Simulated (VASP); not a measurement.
Level of theory: LDA (Ceperley-Alder, Perdew-Zunger), VASP's LDA PAW potentials (set 64) (plane waves; VASP).

Input for VASP

File POSCAR:
```
CoGa
1
    2.8114402150     0.0000000000     0.0000000000
    0.0000000000     2.8114402150     0.0000000000
    0.0000000000     0.0000000000     2.8114402150
Ga Co
1 1
Direct
  0.5000000000   0.5000000000   0.5000000000
  0.0000000000   0.0000000000   0.0000000000
```

KPOINTS:
```
k-points along high-symmetry lines
15
Line-mode
Reciprocal
  0.000000   0.000000   0.000000 ! GAMMA
  0.000000   0.500000   0.000000 ! X

  0.000000   0.500000   0.000000 ! X
  0.500000   0.500000   0.000000 ! M

  0.500000   0.500000   0.000000 ! M
  0.000000   0.000000   0.000000 ! GAMMA

  0.000000   0.000000   0.000000 ! GAMMA
  0.500000   0.500000   0.500000 ! R

  0.500000   0.500000   0.500000 ! R
  0.000000   0.500000   0.000000 ! X

  0.500000   0.500000   0.500000 ! R
  0.500000   0.500000   0.000000 ! M
```

**INCAR**
```
SYSTEM = CoGa
PREC = Accurate; ENCUT = 520; LREAL = .FALSE.
LASPH = .TRUE.; ICHARG = 11
EDIFF = 1E-7; NELM = 100; ALGO = Normal
LMAXMIX = 4
ISMEAR = 0; SIGMA = 0.05
LWAVE = .FALSE.; LCHARG = .FALSE.; LORBIT = 11
```

POTCAR, in this order: Ga_d Co (LDA.64 set). Program: vasp_std. Read from the step before: CHGCAR.

The resulting files:

OSZICAR:
```
       N       E                     dE             d eps       ncg     rms          rms(c)
DAV:   1     0.956800105117E+02    0.95680E+02   -0.11011E+04  2916   0.272E+03
DAV:   2    -0.686454104392E+01   -0.10254E+03   -0.99788E+02  2763   0.348E+02
DAV:   3    -0.113498967730E+02   -0.44854E+01   -0.44656E+01  3337   0.802E+01
DAV:   4    -0.114154657053E+02   -0.65569E-01   -0.65559E-01  3631   0.861E+00
DAV:   5    -0.114169052098E+02   -0.14395E-02   -0.14395E-02  3376   0.110E+00
DAV:   6    -0.114169831546E+02   -0.77945E-04   -0.77944E-04  3990   0.186E-01
DAV:   7    -0.114169837625E+02   -0.60784E-06   -0.60783E-06  3416   0.183E-02
DAV:   8    -0.114169837728E+02   -0.10327E-07   -0.10759E-07  2924   0.230E-03
   1 F= -.11416984E+02 E0= -.11415704E+02  d E =-.255871E-02
```

OUTCAR:
```
 val. band max:       10.5410966562   @ k =   0.2500   0.5000   0.0000

 cond. band min:      10.5662855044   @ k =   0.2143   0.5000   0.0000



 k-point     1 :       0.0000    0.0000    0.0000
  band No.  band energies     occupation
      1      -4.8834      2.00000
      2      -4.8834      2.00000
      3      -4.4661      2.00000
      4      -4.4661      2.00000
      5      -4.4661      2.00000
      6      -2.1542      2.00000
      7       7.6722      2.00000
      8       7.6722      2.00000
      9       9.7169      2.00000
     10       9.7169      2.00000
     11       9.7169      2.00000
     12      15.9198      0.00000
     13      15.9198      0.00000
     14      15.9198      0.00000
     15      22.1675      0.00000

 k-point     2 :       0.0000    0.0357    0.0000
  band No.  band energies     occupation
      1      -4.8825      2.00000
      2      -4.8793      2.00000
      3      -4.4675      2.00000
      4      -4.4675      2.00000
      5      -4.4657      2.00000
      6      -2.1288      2.00000
      7       7.6689      2.00000
      8       7.6748      2.00000
      9       9.6979      2.00000
     10       9.6979      2.00000
     11       9.7169      2.00000
     12      15.7115      0.00000
     13      15.9668      0.00000
     14      15.9668      0.00000
     15      22.1710      0.00000

 k-point     3 :       0.0000    0.0714    0.0000
  band No.  band energies     occupation
      1      -4.8799      2.00000
      2      -4.8673      2.00000
      3      -4.4719      2.00000
      4      -4.4719      2.00000
      5      -4.4646      2.00000
      6      -2.0524      2.00000
      7       7.6567      2.00000
      8       7.6825      2.00000
      9       9.6427      2.00000
     10       9.6427      2.00000
     11       9.7168      2.00000
     12      15.1686      0.00000
     13      16.1057      0.00000
     14      16.1057      0.00000
     15      22.1812      0.00000

...
```

The density is held fixed in this step, so its total energy and stress have no physical meaning. The bands are those of a metal: the "val. band max" and "cond. band min" are only the highest occupied and lowest empty states among the sampled k-points, not the edges of a gap.

The compound is CoGa in the CsCl type structure. It was relaxed first, which changed the volume by -7 %. The run is not spin-polarised, so no magnetic state was tried.
